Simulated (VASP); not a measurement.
Calculation: PBE GGA, VASP's PBE PAW potentials (set 64) (plane waves; VASP).

VASP input:

**INCAR**
```
! general
SYSTEM = Na(111) slab
PREC   = Normal
ENCUT  = 400
LREAL  = .False.
LASPH  = .True.

! electronic loop
EDIFF  = 1E-6
NELM   = 100
NELMIN = 4
ALGO   = Normal

! smearing
ISMEAR = 1
SIGMA  = 0.1

! functional
GGA    = PE

! output
LWAVE  = .False.
LCHARG = .False.
LORBIT = 11
LVHAR  = .True.

! other
LDIPOL = .True.
IDIPOL = 3
DIPOL  = 0.5 0.5 0.5
```

KPOINTS:
```
K-points
0
Gamma
6 6 1
0 0 0
```

### POSCAR
```
Na(111) slab
1
    5.9240410628     0.0000000000     0.0000000000
   -2.9620205314     5.1303697129     0.0000000000
    0.0000000000     0.0000000000    29.2606289866
Na
12
Direct
  0.3333330000   0.6666670000   0.2740070430
  0.0000000000   0.0000000000   0.3149476585
  0.6666670000   0.3333330000   0.3523788798
  0.3333330000   0.6666670000   0.3960262697
  0.0000000000   0.0000000000   0.4377642741
  0.6666670000   0.3333330000   0.4792713007
  0.3333330000   0.6666670000   0.5207286993
  0.0000000000   0.0000000000   0.5622357259
  0.6666670000   0.3333330000   0.6039737303
  0.3333330000   0.6666670000   0.6476211202
  0.0000000000   0.0000000000   0.6850523415
  0.6666670000   0.3333330000   0.7259929570
```

POTCAR, in this order: Na_pv (PBE.64 set). Program: vasp_std. Read from the step before: WAVECAR.

Problem. Predict the energy per atom (σ→0), band gap (on the k-mesh).

Solution. 
```
Quantity                                                     Value
------------------------  ----------------------------------------
energy per atom (σ→0)                               -1.227 eV/atom
band gap (on the k-mesh)  none (metal, semimetal or under 0.01 eV)
```

File OSZICAR:
```
       N       E                     dE             d eps       ncg     rms          rms(c)
DAV:   1    -0.147240263258E+02   -0.14724E+02   -0.48988E-05   740   0.363E-02    0.444E-03
DAV:   2    -0.147240212125E+02    0.51133E-05   -0.45433E-05   496   0.251E-02    0.257E-03
DAV:   3    -0.147240196810E+02    0.15315E-05   -0.66196E-06   500   0.111E-02    0.128E-03
DAV:   4    -0.147240191432E+02    0.53786E-06   -0.24726E-06   502   0.568E-03
   1 F= -.14724019E+02 E0= -.14725678E+02  d E =0.497781E-02
```

The cell is a thin slab with vacuum, built from Na (bcc): (111) face.
